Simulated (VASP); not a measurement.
Consider the following.

```xyz
1
Lattice="-1.5800 1.5800 1.5800 1.5800 -1.5800 1.5800 1.5800 1.5800 -1.5800" Properties=species:S:1:pos:R:3 pbc="T T T"
Mo     0.0000     0.0000     0.0000
```

Method: PBE GGA, VASP's PBE PAW potentials (set 64) (plane waves; VASP 6.6.1). Run with 480 eV cut-off, 16×16×16 Γ-centred mesh, first-order Methfessel-Paxton smearing of 0.10 eV, potentials Mo_sv.

Each row applies one change to this cell, which was relaxed at other settings and keeps the small stress of the first row; at a fixed cut-off the stress holds a Pulay part, so it need not integrate to ΔE exactly. Stress is in GPa, positive when the cell is compressed.

```csv
change,ΔE (meV/atom),σxx,σyy,σzz,"largest shear component, with its sign (GPa)",largest force (eV/Å)
none,0.0,0.50,0.50,0.50,0.00,0.000
biaxial strain of -2.0 % in the xz plane,28.9,14.58,7.21,14.58,0.00,0.000
uniaxial strain of +2.0 % along x,8.3,-8.56,-2.32,-2.32,0.00,0.000
isotropic strain of +1.0 %,9.6,-6.87,-6.87,-6.87,0.00,0.000
isotropic strain of +3.0 %,90.2,-18.73,-18.73,-18.73,0.00,0.000
uniaxial strain of -1.5 % along z,6.6,2.84,2.84,8.30,0.00,0.000
```

Failed runs are left out, and for metals the shear rows, which the mesh's noise covers.

The compound is Mo in the bcc structure.
